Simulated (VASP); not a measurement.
```yaml
crystal:
  lattice:
    - [1.12475, -2.00597, 0.00000]
    - [1.12475, 2.00597, 0.00000]
    - [0.00000, 0.00000, 3.51769]
  atoms:
    - { symbol: Be, position: [0.33333, 0.66667, 0.25000] }
    - { symbol: Be, position: [0.69496, 0.36163, 0.75000] }
```

The base run (VASP): PBE GGA, plane waves, VASP's PBE PAW potentials (set 64). Run with 400 eV cut-off, 17×17×9 Γ-centred mesh, first-order Methfessel-Paxton smearing of 0.10 eV, potentials Be.

One setting is varied; ΔE counts from the base run. The base run took about 10 core-seconds. The timings are rough (shared machines, no repeats); factors under 2 mean little.

Pressures at a finite cut-off, here 400 eV, hold a Pulay part, which this task's highest cut-off puts under 0.2 GPa.

```json
[
 {"setting": "NBANDS = 4", "cost over the base run": "within a factor of 2", "electronic steps": "10", "bands": "4", "ΔE (meV/atom)": "0.0", "pressure (GPa)": "0.13"},
 {"setting": "NBANDS = 3", "cost over the base run": "within a factor of 2", "electronic steps": "9", "bands": "3", "ΔE (meV/atom)": "0.0", "pressure (GPa)": "0.13"},
 {"setting": "base run", "cost over the base run": "reference", "electronic steps": "10", "bands": "6", "ΔE (meV/atom)": "0.0", "pressure (GPa)": "0.13"},
 {"setting": "NBANDS = 10", "cost over the base run": "within a factor of 2", "electronic steps": "10", "bands": "10", "ΔE (meV/atom)": "0.0", "pressure (GPa)": "0.13"},
 {"setting": "NBANDS = 12", "cost over the base run": "within a factor of 2", "electronic steps": "10", "bands": "12", "ΔE (meV/atom)": "0.0", "pressure (GPa)": "0.13"}
]
```

Left out are runs that failed, have no time on record or changed the cell.

The compound is Be in the hcp structure. The cell was not relaxed at this level, it is distorted from the ideal structure.
